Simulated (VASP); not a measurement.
# CoGe (P4/mmm) in VASP: single point with r2SCAN

Aim: the single point of CoGe with r2SCAN.

All numbers are computed with VASP 6.6.1; they aren't measurements. Logs are shortened: lines on timing, memory, paths and dates and some standing lists are left out, and cuts for length are marked.

**1. The cell of the first run**

The typed cell holds 2 atoms: a = 2.898 Å, b = 2.898 Å, c = 2.897 Å, α = 90.00°, β = 90.00°, γ = 90.00°.

**2. Single point, r2SCAN, collinear spin, ferromagnetic start**

File POSCAR:

```
CoGe
1.0
    2.8980918861      0.0000000000      0.0000000000
    0.0000000000      2.8980918861      0.0000000000
    0.0000000000      0.0000000000      2.8966496127
Co Ge
1 1
Direct
    0.0000000000      0.0000000000      0.0000000000
    0.5000000000      0.5000000000      0.5000000000
```

File INCAR.step1:

```
SYSTEM = CoGe
PREC     = Accurate       ! precision mode
ENCUT    = 520            ! plane-wave cutoff, eV
ISMEAR   = 0              ! smearing method
SIGMA    = 0.1            ! smearing width, eV
LREAL    = .FALSE.        ! projectors in reciprocal space
LASPH    = .TRUE.         ! aspherical terms in the spheres
NELM     = 150            ! most SCF steps
ISPIN    = 2              ! spin polarisation
MAGMOM   = 0.5 0          ! initial moments
LMAXMIX  = 4              ! l up to which the mixer works
NBANDS   = 22             ! bands
GGA      = PE             ! functional
ALGO     = Normal         ! electronic algorithm
EDIFF    = 1E-4           ! SCF threshold, eV
LWAVE    = .TRUE.         ! write WAVECAR
LCHARG   = .FALSE.        ! write CHGCAR
```

File INCAR.step2:

```
SYSTEM = CoGe
PREC     = Accurate       ! precision mode
ENCUT    = 520            ! plane-wave cutoff, eV
EDIFF    = 1E-6           ! SCF threshold, eV
ISMEAR   = 0              ! smearing method
SIGMA    = 0.1            ! smearing width, eV
LREAL    = .FALSE.        ! projectors in reciprocal space
LASPH    = .TRUE.         ! aspherical terms in the spheres
NELM     = 150            ! most SCF steps
ALGO     = Normal         ! electronic algorithm
ISIF     = 2              ! what is computed and relaxed
LWAVE    = .FALSE.        ! write WAVECAR
LCHARG   = .TRUE.         ! write CHGCAR
ISPIN    = 2              ! spin polarisation
MAGMOM   = 0.5 0          ! initial moments
LORBIT   = 11             ! projections on sites
LMAXMIX  = 4              ! l up to which the mixer works
METAGGA  = R2SCAN         ! meta-GGA
LMIXTAU  = .TRUE.       
LELF     = .TRUE.         ! ELF
LVHAR    = .TRUE.       
NBANDS   = 22             ! bands
ISTART   = 1
```

File KPOINTS:

```
Automatic mesh
0
G
  16 16 12
  0 0 0
```

Potentials or basis: VASP PAW PBE potentials, release 64 (Co, Ge_d).

Launch:

```bash
$ cat potpaw_PBE.64/Co/POTCAR potpaw_PBE.64/Ge_d/POTCAR > POTCAR
$ cp INCAR.step1 INCAR
$ mpirun -np 1 vasp_std > vasp.out
$ cp INCAR.step2 INCAR
$ mpirun -np 1 vasp_std > vasp.out
```

OUTCAR:

```text
SYSTEM = CoGe
   PREC = Accurate
   ENCUT = 520
   EDIFF = 1E-6
   ISMEAR = 0
   LREAL = .FALSE.
   LASPH = .TRUE.
   NELM = 150
   ISIF = 2
   ISPIN = 2
   LORBIT = 11
   METAGGA = R2SCAN
   ISTART = 1

 ion  position               nearest neighbor table
   1  0.000  0.000  0.000-   2 2.51   2 2.51   2 2.51   2 2.51   2 2.51   2 2.51   2 2.51   2 2.51

   2  0.500  0.500  0.500-   1 2.51   1 2.51   1 2.51   1 2.51   1 2.51   1 2.51   1 2.51   1 2.51

  LATTYP: Found a simple tetragonal cell.
 ALAT       =     2.8980918861
 C/A-ratio  =     0.9995023369

  Lattice vectors:

 A1 = (   2.8980918861,   0.0000000000,   0.0000000000)
 A2 = (   0.0000000000,   2.8980918861,   0.0000000000)
 A3 = (   0.0000000000,   0.0000000000,   2.8966496127)

Analysis of symmetry for initial positions (statically):
=====================================================================
 Subroutine PRICEL returns:
 Original cell was already a primitive cell.

 Routine SETGRP: Setting up the symmetry group for a
 simple tetragonal supercell.

 Subroutine GETGRP returns: Found 16 space group operations
 (whereof 16 operations were pure point group operations)
 out of a pool of 16 trial point group operations.

The static configuration has the point symmetry D_4h.

Analysis of symmetry for dynamics (positions and initial velocities):
=====================================================================
 Subroutine PRICEL returns:
 Original cell was already a primitive cell.

 Routine SETGRP: Setting up the symmetry group for a
 simple tetragonal supercell.

 Subroutine GETGRP returns: Found 16 space group operations
 (whereof 16 operations were pure point group operations)
 out of a pool of 16 trial point group operations.

The dynamic configuration has the point symmetry D_4h.

Analysis of structural, dynamic, and magnetic symmetry:
=====================================================================
 Subroutine PRICEL returns:
 Original cell was already a primitive cell.

 Routine SETGRP: Setting up the symmetry group for a
 simple tetragonal supercell.

 Subroutine GETGRP returns: Found 16 space group operations
 (whereof 16 operations were pure point group operations)
 out of a pool of 16 trial point group operations.

The overall configuration has the point symmetry D_4h.

 Subroutine INISYM returns: Found 16 space group operations
 (whereof 16 operations are pure point group operations),
 and found     1 'primitive' translations

----------------------------------------------------------------------------------------

                                     Primitive cell

  volume of cell :      24.3288

  direct lattice vectors                    reciprocal lattice vectors
     2.898091886  0.000000000  0.000000000     0.345054622  0.000000000  0.000000000
     0.000000000  2.898091886  0.000000000     0.000000000  0.345054622  0.000000000
     0.000000000  0.000000000  2.896649613     0.000000000  0.000000000  0.345226428

  length of vectors
     2.898091886  2.898091886  2.896649613     0.345054622  0.345054622  0.345226428

  position of ions in fractional coordinates (direct lattice)
     0.000000000  0.000000000  0.000000000
     0.500000000  0.500000000  0.500000000

  ion indices of the primitive-cell ions
   primitive index   ion index
                 1           1
                 2           2

----------------------------------------------------------------------------------------

 KPOINTS: Automatic mesh

Automatic generation of k-mesh.
 Grid dimensions read from file:
 generate k-points for:   16   16   12

 Generating k-lattice:

  Cartesian coordinates                     Fractional coordinates (reciprocal lattice)
     0.021565914  0.000000000  0.000000000     0.062500000  0.000000000  0.000000000
     0.000000000  0.021565914  0.000000000     0.000000000  0.062500000  0.000000000
     0.000000000  0.000000000  0.028768869     0.000000000  0.000000000  0.083333333

  Length of vectors
     0.021565914  0.021565914  0.028768869

  Shift w.r.t. Gamma in fractional coordinates (k-lattice)
     0.000000000  0.000000000  0.000000000

 Subroutine IBZKPT returns following result:
 ===========================================

 Found    315 irreducible k-points:

 Following reciprocal coordinates:
            Coordinates               Weight
  0.000000  0.000000  0.000000      1.000000
  0.062500  0.000000  0.000000      4.000000
  0.125000  0.000000  0.000000      4.000000
  0.187500  0.000000  0.000000      4.000000
  0.250000  0.000000  0.000000      4.000000
  0.312500  0.000000  0.000000      4.000000
[... 16 lines left out ...]
  0.437500  0.125000  0.000000      8.000000
  0.500000  0.125000  0.000000      4.000000
 [... further k-points ...]
   k-points           NKPTS =    315   k-points in BZ     NKDIM =    315   number of bands    NBANDS=     22
   number of dos      NEDOS =    301   number of ions     NIONS =      2
   total plane-waves  NPLWV =  13824
   dimension x,y,z NGX =    24 NGY =   24 NGZ =   24
   dimension x,y,z NGXF=    48 NGYF=   48 NGZF=   48
   ions per type =               1   1
   NGX,Y,Z   is equivalent  to a cutoff of  13.77, 13.77, 13.77 a.u.
   NGXF,Y,Z  is equivalent  to a cutoff of  27.53, 27.53, 27.55 a.u.
 SYSTEM =  CoGe
   PREC   = accura    normal or accurate (medium, high low for compatibility)
   ISTART =      1    job   : 0-new  1-cont  2-samecut
   ICHARG =      0    charge: 1-file 2-atom 10-const
   ISPIN  =      2    spin polarized calculation?
   LNONCOLLINEAR =      F non collinear calculations
   LSORBIT =      F    spin-orbit coupling
   LASPH  =      T    aspherical Exc in radial PAW
   ENCUT  =  520.0 eV  38.22 Ry    6.18 a.u.   5.39  5.39  5.39*2*pi/ulx,y,z
   NELM   =    150;   NELMIN=  2; NELMDL=  0     # of ELM steps
   EDIFF  = 0.1E-05   stopping-criterion for ELM
   LREAL  =      F    real-space projection
   EDIFFG = 0.1E-04   stopping-criterion for IOM
   NSW    =      0    number of steps for IOM
   IBRION =     -1    ionic relax: 0-MD 1-quasi-New 2-CG
   NFREE  =      0    steps in history (QN), initial steepest desc. (CG)
   ISIF   =      2    stress and relaxation
   ISYM   =      2    0-nonsym 1-usesym 2-fastsym
   POTIM  = 0.5000    time-step for ionic-motion
   TEBEG  =    0.0;   TEEND  =   0.0 temperature during run
   PSTRESS=    0.0 pullay stress
   NELECT =      23.0000    total number of electrons
   NUPDOWN=      -1.0000    fix difference up-down
   EMIN   =  10.00;   EMAX   =-10.00  energy-range for DOS
   EFERMI =   0.00;   METHOD = LEGACY
   ISMEAR =     0;   SIGMA  =   0.10  broadening in eV -4-tet -1-fermi 0-gaus
   EFERMI_NEDOS =   21; number of points for ismear=-14 and -15
   IALGO  =     38    algorithm
   IMIX   =      4    mixing-type and parameters
     AMIX     =   0.40;   BMIX     =  1.00
     AMIX_MAG =   1.60;   BMIX_MAG =  1.00
  volume/ion in A,a.u.               =      12.16        82.09
  Fermi-wavevector in a.u.,A,eV,Ry     =   1.606734  3.036287 35.124727  2.581595
  Thomas-Fermi vector in A             =   2.702875
   LORBIT       =     11    0 simple, 1 ext, 2 COOP (PROOUT), +10 PAW based schemes
   METAGGA = R2SCAN    functional components
   LHFCALC =     F    Hartree Fock is set to
   AEXX    =    0.0000 exact exchange contribution
   IVDW    =     0    specifies the selected vdW correction
   LEPSILON=     F    determine dielectric tensor
   LRPA    =     F    only Hartree local field effects (RPA)
 spin polarized calculation
 Gauss-broadening in eV      SIGMA  =   0.10
  energy-cutoff  :      520.00
  volume of cell :       24.33
 maximum number of plane-waves:       691
 NGX is ok and might be reduce to    24
   NGX = 11   NGY = 11   NGZ = 11

 number of electron      23.0000021 magnetization       0.9126642

 Free energy of the ion-electron system (eV)
  ---------------------------------------------------
  ext. energy  EPLUGINS =         0.00000000
  ---------------------------------------------------
  free energy    TOTEN  =       -26.93529072 eV

  energy without entropy =      -26.93305733  energy(sigma->0) =      -26.93417403

 E-fermi :  10.8909     XC(G=0): -14.6116

 val. band max:       10.8774866302   @ k =   0.5000   0.5000   0.3333
 cond. band min:      10.8970502135   @ k =   0.4375   0.4375   0.4167
 fundamental gap:      0.0195635834
 Fermi energy:        10.8908981644

 spin component 1

 k-point     1 :       0.0000    0.0000    0.0000
  band No.  band energies     occupation
      1     -15.0969      1.00000
      2     -15.0965      1.00000
      3     -14.9592      1.00000
      4     -14.9591      1.00000
      5     -14.9591      1.00000
      6      -3.9499      1.00000
[... 14 lines left out ...]
     21      34.2351      0.00000
     22      34.2445      0.00000
[... 552 lines left out ...]
  band No.  band energies     occupation
      1     -15.0717      1.00000
      2     -15.0095      1.00000
      3     -14.9995      1.00000
      4     -14.9606      1.00000
      5     -14.9599      1.00000
      6      -0.1569      1.00000
[... 14 lines left out ...]
     21      33.3522      0.00000
     22      35.4633      0.00000

 [... further k-points ...]

 spin component 2

 k-point     1 :       0.0000    0.0000    0.0000
  band No.  band energies     occupation
      1     -15.0937      1.00000
      2     -15.0932      1.00000
      3     -14.9579      1.00000
      4     -14.9579      1.00000
      5     -14.9578      1.00000
      6      -4.0589      1.00000
[... 14 lines left out ...]
     21      34.6094      0.00000
     22      34.6105      0.00000
[... 552 lines left out ...]
  band No.  band energies     occupation
      1     -15.0681      1.00000
      2     -15.0090      1.00000
      3     -14.9988      1.00000
      4     -14.9587      1.00000
      5     -14.9582      1.00000
      6      -0.1966      1.00000
[... 14 lines left out ...]
     21      33.4181      0.00000
     22      35.5207      0.00000

 [... further k-points ...]

------------------------ aborting loop because EDIFF is reached ----------------------------------------

  FORCE on cell =-STRESS in cart. coord.  units (eV):
  Direction    XX          YY          ZZ          XY          YZ          ZX
  --------------------------------------------------------------------------------------
  -------------------------------------------------------------------------------------
  Total       -0.0108323     -0.0108323     -0.0071150      0.0000000     -0.0000000      0.0000000
  in kB       -0.7133613     -0.7133613     -0.4685577      0.0000000     -0.0000000      0.0000000
  external PRESSURE =      -0.6317601 kB  Pullay stress =       0.0000000 kB

 VOLUME and BASIS-vectors are now :
 -----------------------------------------------------------------------------
  energy-cutoff  :      520.00
  volume of cell :       24.33
      direct lattice vectors                 reciprocal lattice vectors
     2.898091886  0.000000000  0.000000000     0.345054622  0.000000000  0.000000000
     0.000000000  2.898091886  0.000000000     0.000000000  0.345054622  0.000000000
     0.000000000  0.000000000  2.896649613     0.000000000  0.000000000  0.345226428

 POSITION                                       TOTAL-FORCE (eV/Angst)
 -----------------------------------------------------------------------------------
      0.00000      0.00000      0.00000         0.000000      0.000000      0.000000
      1.44905      1.44905      1.44832         0.000000      0.000000      0.000000
 -----------------------------------------------------------------------------------
    total drift:                                0.000000      0.000000     -0.000000

  FREE ENERGIE OF THE ION-ELECTRON SYSTEM (eV)
  ---------------------------------------------------
  free  energy   TOTEN  =       -26.9352907184 eV

  energy  without entropy=      -26.9330573319  energy(sigma->0) =      -26.93417403

 total charge

# of ion       s       p       d       tot
------------------------------------------
    1        0.403   0.500   7.483   8.385
    2        1.097   1.216  10.134  12.447
--------------------------------------------------
tot          1.499   1.716  17.617  20.832

 magnetization (x)

# of ion       s       p       d       tot
------------------------------------------
    1        0.006  -0.011   0.981   0.975
    2        0.016   0.008  -0.022   0.002
--------------------------------------------------
tot          0.022  -0.004   0.959   0.977
```

Run time: 5.1 min. Hardware: 1 thread of Intel Xeon 6975P-C (Granite Rapids), shared host; peak memory 0.37 GiB.

Results:

| Item | Value |
| --- | --- |
| Free energy | -26.9353 eV |
| Pressure | -0.1 GPa |
| Net moment | 0.91 μB per cell |
| Site moments | Co +0.97; Ge +0.00 μB |
| Valence electrons inside the program's atomic spheres | Co 8.38; Ge 12.45 |

Caveat: the PAW data sets were made with another functional, which shifts forces and pressure a little.
